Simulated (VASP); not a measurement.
A run of VASP 6.6.1 is set up as follows.

INCAR

```
SYSTEM = SiGeO4
ALGO = Fast ; EDIFF = 1E-6
ENCUT = 520 ; GGA = PE
ISIF = 2 ; ISMEAR = 0
LASPH = .TRUE. ; LCHARG = .TRUE.
LELF = .TRUE. ; LREAL = Auto
LVHAR = .TRUE. ; LWAVE = .FALSE.
NBANDS = 102 ; NELM = 100
PREC = Accurate ; SIGMA = 0.03
```

File KPOINTS:

```
k-points
0
G
  6 6 4
  0 0 0
```

File POSCAR:

```
SiGeO4
1.0
    4.4811150335      0.0000000000      0.0000000000
    0.0000000000      4.4811150335      0.0000000000
    0.0000000000      0.0000000000     11.0728155323
Ge O Si
4 16 4
Direct
    0.0000000000      0.0000000000      0.0012442230
    0.5000000000      0.5000000000      0.1301299195
    0.0000000000      0.0000000000      0.2637408245
    0.5000000000      0.5000000000      0.3926265210
    0.6860178597      0.6860178597     -0.0033631294
    0.3139821403      0.3139821403     -0.0033631294
    0.8078024009      0.1921975991      0.1319544695
    0.1921975991      0.8078024009      0.1319544695
    0.6921975991      0.6921975991      0.2619162745
    0.3078024009      0.3078024009      0.2619162745
    0.8139821403      0.1860178597      0.3972338734
    0.1860178597      0.8139821403      0.3972338734
    0.6916437429      0.6916437429      0.5218408354
    0.3083562571      0.3083562571      0.5218408354
    0.8149038280      0.1850961720      0.6368809810
    0.1850961720      0.8149038280      0.6368809810
    0.6850961720      0.6850961720      0.7569897630
    0.3149038280      0.3149038280      0.7569897630
    0.8083562571      0.1916437429      0.8720299086
    0.1916437429      0.8083562571      0.8720299086
    0.0000000000      0.0000000000      0.5178147798
    0.5000000000      0.5000000000      0.6383129071
    0.0000000000      0.0000000000      0.7555578369
    0.5000000000      0.5000000000      0.8760559642
```

Potentials or basis: VASP PAW PBE potentials, release 64 (Ge_d, O, Si).

Launch:

```sh
$ cat potpaw_PBE.64/Ge_d/POTCAR potpaw_PBE.64/O/POTCAR potpaw_PBE.64/Si/POTCAR > POTCAR
$ mpirun -np 1 vasp_std > vasp.out
```

What does it give for the largest force?

0.037 eV/Å.

Predict the band gap on the k mesh.

2.10 eV, direct.

Estimate the pressure.

-5.5 GPa.

Stress tensor (GPa, compression positive):
```
-8.10  0.00  0.00
 0.00 -8.10  0.00
 0.00  0.00 -0.32
```

The PBE single point behind this (24 atoms in its input) took 21 min (wall time) on one MPI rank of Intel Xeon Platinum 8488C (Sapphire Rapids). The host was shared, so the time is rough.
